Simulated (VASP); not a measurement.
# Ga2SbN (I-42d) in VASP: further runs

The runs below take Ga2SbN through single point, with PBE, r2SCAN.

Program: VASP 6.6.1. These are calculated values, not measurements. Logs are shortened: lines on timing, memory, paths and dates and some standing lists are left out, and cuts for length are marked.

### 1 The cell of the first run

Symmetry: I-42d, No. 122, tetragonal system. The conventional cell has a = 5.429 Å, b = 5.429 Å, c = 10.286 Å, α = 90.00°, β = 90.00°, γ = 90.00°. Within 2.7 Å of N (site symmetry -4) lie 4 Ga at 2.04 Å. Ga (site symmetry 2) has 2 N at 2.04 Å and 2 Sb at 2.66 Å within 2.7 Å. Within 3.5 Å of Sb (site symmetry -4) lie 4 Ga at 2.66 Å.

### 2 Single point, PBE

File INCAR:

```
SYSTEM = Ga2SbN
ALGO = Normal
EDIFF = 1E-6
ENCUT = 520
GGA = PE
ISIF = 2
ISMEAR = -1
LASPH = .True.
LCHARG = .False.
LREAL = .False.
LWAVE = .False.
NBANDS = 46
NELM = 100
PREC = Accurate
SIGMA = 0.02
```

File KPOINTS:

```
k-points
0
Gamma
  6 6 6
  0 0 0
```

File POSCAR:

```
Ga2SbN
1.0
   -2.7144873063      2.7144873063      5.1427710279
    2.7144873063     -2.7144873063      5.1427710279
    2.7144873063      2.7144873063     -5.1427710279
N Ga Sb
2 4 2
Direct
    0.0000000000      0.0000000000      0.0000000000
    0.2500000000      0.7500000000      0.5000000000
    0.6250000000      0.7232167013      0.5982167013
    0.9732167013      0.3750000000      0.0982167013
    0.1250000000      0.0267832987      0.4017832987
    0.2767832987      0.8750000000     -0.0982167013
    0.5000000000      0.5000000000      0.0000000000
    0.7500000000      0.2500000000      0.5000000000
```

Potentials or basis: VASP PAW PBE potentials, release 64 (N, Ga_d, Sb).

Launch:

```bash
> cat potpaw_PBE.64/N/POTCAR potpaw_PBE.64/Ga_d/POTCAR potpaw_PBE.64/Sb/POTCAR > POTCAR
> mpirun -np 1 vasp_std > vasp.out
```

OUTCAR:

```text
SYSTEM = Ga2SbN
   EDIFF = 1E-6
   ENCUT = 520
   GGA = PE
   ISIF = 2
   ISMEAR = -1
   LASPH = .True.
   LREAL = .False.
   NELM = 100
   PREC = Accurate

 ion  position               nearest neighbor table
   1  0.000  0.000  0.000-   3 2.04   4 2.04   5 2.04   6 2.04
   2  0.250  0.750  0.500-   3 2.04   4 2.04   5 2.04   6 2.04
   3  0.625  0.723  0.598-   1 2.04   2 2.04   8 2.66   7 2.66
   4  0.973  0.375  0.098-   1 2.04   2 2.04   7 2.66   8 2.66
   5  0.125  0.027  0.402-   1 2.04   2 2.04   7 2.66   8 2.66
   6  0.277  0.875  0.902-   1 2.04   2 2.04   8 2.66   7 2.66
   7  0.500  0.500  0.000-   3 2.66   4 2.66   6 2.66   5 2.66   8 3.74   8 3.74   8 3.74   8 3.74

   8  0.750  0.250  0.500-   4 2.66   3 2.66   5 2.66   6 2.66   7 3.74   7 3.74   7 3.74   7 3.74

  LATTYP: Found a body centered tetragonal cell.
 ALAT       =     5.4289746126
 C/A-ratio  =     1.8945644048

  Lattice vectors:

 A1 = (  -2.7144873063,   2.7144873063,   5.1427710279)
 A2 = (   2.7144873063,  -2.7144873063,   5.1427710279)
 A3 = (   2.7144873063,   2.7144873063,  -5.1427710279)

Analysis of symmetry for initial positions (statically):
=====================================================================
 Subroutine PRICEL returns:
 Original cell was already a primitive cell.

 Routine SETGRP: Setting up the symmetry group for a
 body centered tetragonal supercell.

 Subroutine GETGRP returns: Found  8 space group operations
 (whereof  4 operations were pure point group operations)
 out of a pool of 16 trial point group operations.

The static configuration has the point symmetry S_4 .
 The point group associated with its full space group is D_2d.

Analysis of symmetry for dynamics (positions and initial velocities):
=====================================================================
 Subroutine PRICEL returns:
 Original cell was already a primitive cell.

 Routine SETGRP: Setting up the symmetry group for a
 body centered tetragonal supercell.

 Subroutine GETGRP returns: Found  8 space group operations
 (whereof  4 operations were pure point group operations)
 out of a pool of 16 trial point group operations.

The dynamic configuration has the point symmetry S_4 .
 The point group associated with its full space group is D_2d.

 Subroutine INISYM returns: Found  8 space group operations
 (whereof  4 operations are pure point group operations),
 and found     1 'primitive' translations

----------------------------------------------------------------------------------------

                                     Primitive cell

  volume of cell :     151.5768

  direct lattice vectors                    reciprocal lattice vectors
    -2.714487306  2.714487306  5.142771028     0.000000000  0.184196846  0.097223850
     2.714487306 -2.714487306  5.142771028     0.184196846  0.000000000  0.097223850
     2.714487306  2.714487306 -5.142771028     0.184196846  0.184196846  0.000000000

  length of vectors
     6.417552222  6.417552222  6.417552222     0.208280952  0.208280952  0.260493678

  position of ions in fractional coordinates (direct lattice)
     0.000000000  0.000000000  0.000000000
     0.250000000  0.750000000  0.500000000
     0.625000000  0.723216701  0.598216701
     0.973216701  0.375000000  0.098216701
     0.125000000  0.026783299  0.401783299
     0.276783299  0.875000000  0.901783299
     0.500000000  0.500000000  0.000000000
     0.750000000  0.250000000  0.500000000

  ion indices of the primitive-cell ions
   primitive index   ion index
                 1           1
                 2           2
                 3           3
                 4           4
                 5           5
                 6           6
                 7           7
                 8           8

----------------------------------------------------------------------------------------

 KPOINTS: k-points

Automatic generation of k-mesh.
 Grid dimensions read from file:
 generate k-points for:    6    6    6

 Generating k-lattice:

  Cartesian coordinates                     Fractional coordinates (reciprocal lattice)
     0.000000000  0.030699474  0.016203975     0.166666667  0.000000000  0.000000000
     0.030699474  0.000000000  0.016203975     0.000000000  0.166666667  0.000000000
     0.030699474  0.030699474  0.000000000     0.000000000  0.000000000  0.166666667

  Length of vectors
     0.034713492  0.034713492  0.043415613

  Shift w.r.t. Gamma in fractional coordinates (k-lattice)
     0.000000000  0.000000000  0.000000000

 Subroutine IBZKPT returns following result:
 ===========================================

 Found     30 irreducible k-points:

 Following reciprocal coordinates:
            Coordinates               Weight
  0.000000  0.000000  0.000000      1.000000
  0.166667  0.000000 -0.000000      8.000000
  0.333333  0.000000 -0.000000      8.000000
  0.500000  0.000000 -0.000000      4.000000
  0.166667  0.166667 -0.000000      8.000000
  0.333333  0.166667 -0.000000     16.000000
[... 16 lines left out ...]
 -0.333333 -0.333333  0.166667      8.000000
 -0.166667 -0.333333  0.166667      8.000000
 [... further k-points ...]
   k-points           NKPTS =     30   k-points in BZ     NKDIM =     30   number of bands    NBANDS=     46
   number of dos      NEDOS =    301   number of ions     NIONS =      8
   total plane-waves  NPLWV = 110592
   dimension x,y,z NGX =    48 NGY =   48 NGZ =   48
   dimension x,y,z NGXF=    96 NGYF=   96 NGZF=   96
   ions per type =               2   4   2
   NGX,Y,Z   is equivalent  to a cutoff of  12.43, 12.43, 12.43 a.u.
   NGXF,Y,Z  is equivalent  to a cutoff of  24.87, 24.87, 24.87 a.u.
 SYSTEM =  Ga2SbN
   PREC   = accura    normal or accurate (medium, high low for compatibility)
   ISTART =      0    job   : 0-new  1-cont  2-samecut
   ICHARG =      2    charge: 1-file 2-atom 10-const
   ISPIN  =      1    spin polarized calculation?
   LNONCOLLINEAR =      F non collinear calculations
   LSORBIT =      F    spin-orbit coupling
   LASPH  =      T    aspherical Exc in radial PAW
   ENCUT  =  520.0 eV  38.22 Ry    6.18 a.u.  11.93 11.93 11.93*2*pi/ulx,y,z
   NELM   =    100;   NELMIN=  2; NELMDL= -5     # of ELM steps
   EDIFF  = 0.1E-05   stopping-criterion for ELM
   LREAL  =      F    real-space projection
   EDIFFG = 0.1E-04   stopping-criterion for IOM
   NSW    =      0    number of steps for IOM
   IBRION =     -1    ionic relax: 0-MD 1-quasi-New 2-CG
   NFREE  =      0    steps in history (QN), initial steepest desc. (CG)
   ISIF   =      2    stress and relaxation
   ISYM   =      2    0-nonsym 1-usesym 2-fastsym
   POTIM  = 0.5000    time-step for ionic-motion
   TEBEG  =    0.0;   TEEND  =   0.0 temperature during run
   PSTRESS=    0.0 pullay stress
   NELECT =      72.0000    total number of electrons
   NUPDOWN=      -1.0000    fix difference up-down
   EMIN   =  10.00;   EMAX   =-10.00  energy-range for DOS
   EFERMI =   0.00;   METHOD = LEGACY
   ISMEAR =    -1;   SIGMA  =   0.02  broadening in eV -4-tet -1-fermi 0-gaus
   EFERMI_NEDOS =   21; number of points for ismear=-14 and -15
   IALGO  =     38    algorithm
   IMIX   =      4    mixing-type and parameters
     AMIX     =   0.40;   BMIX     =  1.00
     AMIX_MAG =   1.60;   BMIX_MAG =  1.00
  volume/ion in A,a.u.               =      18.95       127.86
  Fermi-wavevector in a.u.,A,eV,Ry     =   1.277345  2.413831 22.199390  1.631609
  Thomas-Fermi vector in A             =   2.409949
   LORBIT       =      0    0 simple, 1 ext, 2 COOP (PROOUT), +10 PAW based schemes
   GGA     = PE    functional components
   LHFCALC =     F    Hartree Fock is set to
   AEXX    =    0.0000 exact exchange contribution
   IVDW    =     0    specifies the selected vdW correction
   LEPSILON=     F    determine dielectric tensor
   LRPA    =     F    only Hartree local field effects (RPA)
 non-spin polarized calculation
  energy-cutoff  :      520.00
  volume of cell :      151.58
 maximum number of plane-waves:      4102
   NGX = 23   NGY = 23   NGZ = 23

 number of electron      72.0000016 magnetization

 Free energy of the ion-electron system (eV)
  ---------------------------------------------------
  ext. energy  EPLUGINS =         0.00000000
  ---------------------------------------------------
  free energy    TOTEN  =       -36.73643147 eV

  energy without entropy =      -36.73576346  energy(sigma->0) =      -36.73609747

 E-fermi :   5.6716     XC(G=0): -10.3031

 val. band max:        5.6400058013   @ k =  -0.1667   0.1667   0.1667
 cond. band min:       6.6590503526   @ k =   0.0000   0.0000   0.0000
 fundamental gap:      1.0190445513
 Fermi energy:         5.6715860336

 k-point     1 :       0.0000    0.0000    0.0000
  band No.  band energies     occupation
      1     -10.4236      2.00000
      2      -9.9301      2.00000
      3      -9.1702      2.00000
      4      -9.1375      2.00000
      5      -9.1263      2.00000
      6      -9.1261      2.00000
[... 38 lines left out ...]
     45      11.3742      0.00000
     46      11.6882      0.00000

 k-point     2 :       0.1667    0.0000   -0.0000
  band No.  band energies     occupation
      1     -10.3972      2.00000
      2      -9.9551      2.00000
      3      -9.1692      2.00000
      4      -9.1399      2.00000
      5      -9.1262      2.00000
      6      -9.1233      2.00000
[... 38 lines left out ...]
     45      11.4021      0.00000
     46      11.9372      0.00000

 k-point     3 :       0.3333    0.0000   -0.0000
  band No.  band energies     occupation
      1     -10.3347      2.00000
      2     -10.0149      2.00000
      3      -9.1606      2.00000
      4      -9.1433      2.00000
      5      -9.1280      2.00000
      6      -9.1195      2.00000
[... 1018 lines left out ...]
     45      11.4277      0.00000
     46      11.7716      0.00000

 k-point    24 :      -0.1667   -0.3333    0.1667
  band No.  band energies     occupation
      1     -10.3364      2.00000
      2     -10.0134      2.00000
      3      -9.1709      2.00000
      4      -9.1472      2.00000
      5      -9.1212      2.00000
      6      -9.1181      2.00000
[... 38 lines left out ...]
     45      11.4417      0.00000
     46      11.6094      0.00000

 [... further k-points ...]

------------------------ aborting loop because EDIFF is reached ----------------------------------------

  FORCE on cell =-STRESS in cart. coord.  units (eV):
  Direction    XX          YY          ZZ          XY          YZ          ZX
  --------------------------------------------------------------------------------------
  -------------------------------------------------------------------------------------
  Total        0.1895502      0.1895502      0.1735971      0.0000000      0.0000000      0.0000000
  in kB        2.0035588      2.0035588      1.8349330      0.0000000      0.0000000      0.0000000
  external PRESSURE =       1.9473502 kB  Pullay stress =       0.0000000 kB

 VOLUME and BASIS-vectors are now :
 -----------------------------------------------------------------------------
  energy-cutoff  :      520.00
  volume of cell :      151.58
      direct lattice vectors                 reciprocal lattice vectors
    -2.714487306  2.714487306  5.142771028     0.000000000  0.184196846  0.097223850
     2.714487306 -2.714487306  5.142771028     0.184196846  0.000000000  0.097223850
     2.714487306  2.714487306 -5.142771028     0.184196846  0.184196846  0.000000000

 POSITION                                       TOTAL-FORCE (eV/Angst)
 -----------------------------------------------------------------------------------
      0.00000      0.00000      0.00000         0.000000     -0.000000      0.000000
      2.71449      0.00000      2.57139         0.000000     -0.000000      0.000000
      1.89046      1.35724      3.85708        -0.006836     -0.000000     -0.000000
     -1.35724      1.89046      6.42846         0.000000     -0.006836     -0.000000
      0.82403      1.35724     -1.28569         0.006836     -0.000000      0.000000
      4.07173      0.82403      1.28569         0.000000      0.006836      0.000000
      0.00000      0.00000      5.14277         0.000000     -0.000000      0.000000
      0.00000      2.71449      2.57139         0.000000     -0.000000      0.000000
 -----------------------------------------------------------------------------------
    total drift:                                0.000016      0.000016      0.000007

  FREE ENERGIE OF THE ION-ELECTRON SYSTEM (eV)
  ---------------------------------------------------
  free  energy   TOTEN  =       -36.7364314748 eV

  energy  without entropy=      -36.7357634611  energy(sigma->0) =      -36.73609747
```

Run time: 7.7 min. Hardware: 1 thread of Oxide Virtual Turin-like, shared host; peak memory 0.38 GiB.

What came out:

| Item | Value |
| --- | --- |
| Free energy | -36.7364 eV |
| Pressure | 0.2 GPa |
| Largest force | 0.007 eV/Å |
| Band gap on the k mesh | zero (bands 36 and 37 overlap by 0.19 eV) |

Forces on the atoms (eV/Å):
```
N    0.000  0.000  0.000
N    0.000  0.000  0.000
Ga  -0.007  0.000  0.000
Ga   0.000 -0.007  0.000
Ga   0.007  0.000  0.000
Ga   0.000  0.007  0.000
Sb   0.000  0.000  0.000
Sb   0.000  0.000  0.000
```

Caveat: semilocal functionals underestimate gaps, and a narrow one can read as zero; spin-orbit coupling is left out, which moves the levels of the heavy elements.

### 3 Single point, r2SCAN

This run uses another cell than the first one, of 18.31 Å³/atom.

File POSCAR:

```
Ga2SbN
1.0
   -2.6745288711      2.6745288711      5.1207311965
    2.6745288711     -2.6745288711      5.1207311965
    2.6745288711      2.6745288711     -5.1207311965
N Ga Sb
2 4 2
Direct
    0.0000000000      0.0000000000      0.0000000000
    0.2500000000      0.7500000000      0.5000000000
    0.6250000000      0.7224216588      0.5974216588
    0.9724216588      0.3750000000      0.0974216588
    0.1250000000      0.0275783412      0.4025783412
    0.2775783412      0.8750000000     -0.0974216588
    0.5000000000      0.5000000000      0.0000000000
    0.7500000000      0.2500000000      0.5000000000
```

File INCAR.step1:

```
PREC = Accurate
ENCUT = 520
ISMEAR = -1
SIGMA = 0.02
LREAL = False
LASPH = True
NELM = 100
NBANDS = 46
GGA = PE
ALGO = Normal
EDIFF = 1E-4
LWAVE = True
LCHARG = False
```

File INCAR.step2:

```
PREC = Accurate
ENCUT = 520
EDIFF = 1E-7
ISMEAR = -1
SIGMA = 0.02
LREAL = False
LASPH = True
NELM = 100
ALGO = Normal
ISIF = 2
LWAVE = False
LCHARG = False
METAGGA = R2SCAN
LMIXTAU = True
NBANDS = 46
ISTART = 1
```

File KPOINTS:

```
regular mesh
0
Gamma
  6 6 6
```

Potentials or basis: VASP PAW PBE potentials, release 64 (N, Ga_d, Sb).

Launch:

```bash
> cat potpaw_PBE.64/N/POTCAR potpaw_PBE.64/Ga_d/POTCAR potpaw_PBE.64/Sb/POTCAR > POTCAR
> cp INCAR.step1 INCAR
> mpirun -np 1 vasp_std > vasp.out
> cp INCAR.step2 INCAR
> mpirun -np 1 vasp_std > vasp.out
```

OUTCAR:

```text
PREC = Accurate
   ENCUT = 520
   EDIFF = 1E-7
   ISMEAR = -1
   LREAL = False
   LASPH = True
   NELM = 100
   ISIF = 2
   METAGGA = R2SCAN
   ISTART = 1

 ion  position               nearest neighbor table
   1  0.000  0.000  0.000-   3 2.02   4 2.02   5 2.02   6 2.02
   2  0.250  0.750  0.500-   3 2.02   4 2.02   5 2.02   6 2.02
   3  0.625  0.722  0.597-   1 2.02   2 2.02   7 2.62   8 2.62
   4  0.972  0.375  0.097-   1 2.02   2 2.02   8 2.62   7 2.62
   5  0.125  0.028  0.403-   1 2.02   2 2.02   7 2.62   8 2.62
   6  0.278  0.875  0.903-   1 2.02   2 2.02   8 2.62   7 2.62
[... 1393 lines left out ...]
  in kB        3.5738502      3.5738502      4.5691093      0.0000000     -0.0000000      0.0000000
  external PRESSURE =       3.9056032 kB  Pullay stress =       0.0000000 kB

 VOLUME and BASIS-vectors are now :
 -----------------------------------------------------------------------------
  energy-cutoff  :      520.00
  volume of cell :      146.52
      direct lattice vectors                 reciprocal lattice vectors
    -2.674528871  2.674528871  5.120731197     0.000000000  0.186948814  0.097642306
     2.674528871 -2.674528871  5.120731197     0.186948814  0.000000000  0.097642306
     2.674528871  2.674528871 -5.120731197     0.186948814  0.186948814  0.000000000

 POSITION                                       TOTAL-FORCE (eV/Angst)
 -----------------------------------------------------------------------------------
      0.00000      0.00000      0.00000        -0.000000      0.000000      0.000000
      2.67453     -0.00000      2.56037        -0.000000      0.000000      0.000000
      1.85838      1.33726      3.84055        -0.027479      0.000000      0.000000
     -1.33726      1.85838      6.40091        -0.000000     -0.027479      0.000000
      0.81615      1.33726     -1.28018         0.027479      0.000000     -0.000000
      4.01179      0.81615      1.28018         0.000000      0.027479     -0.000000
      0.00000      0.00000      5.12073         0.000000      0.000000      0.000000
     -0.00000      2.67453      2.56037         0.000000      0.000000     -0.000000
 -----------------------------------------------------------------------------------
    total drift:                               -0.000727     -0.000727     -0.000603

  FREE ENERGIE OF THE ION-ELECTRON SYSTEM (eV)
  ---------------------------------------------------
  free  energy   TOTEN  =      -116.3685110072 eV

  energy  without entropy=     -116.3685082424  energy(sigma->0) =     -116.36850962
```

It took 24 min on 1 thread of Oxide Virtual Turin-like, shared host; peak memory 0.43 GiB.

What came out:

```yaml
Free_energy: -116.3685 eV
Pressure: 0.4 GPa
Largest_force: 0.027 eV/Å
Band_gap_on_the_k_mesh: 0.32 eV (least direct gap 0.51 eV)
```

Forces in eV/Å, atoms in the order of the input:
```
N    0.000  0.000  0.000
N    0.000  0.000  0.000
Ga  -0.027  0.000  0.000
Ga   0.000 -0.027  0.000
Ga   0.027  0.000  0.000
Ga   0.000  0.027  0.000
Sb   0.000  0.000  0.000
Sb   0.000  0.000  0.000
```

Caveat: semilocal functionals underestimate gaps, and a narrow one can read as zero; the PAW data sets were made with another functional, which shifts forces and pressure a little; spin-orbit coupling is left out, which moves the levels of the heavy elements. A k mesh can miss the band edges.

(Continued in part 2 of 2.)

The gap in the log of VASP goes by the Fermi energy; the results here count the filled bands.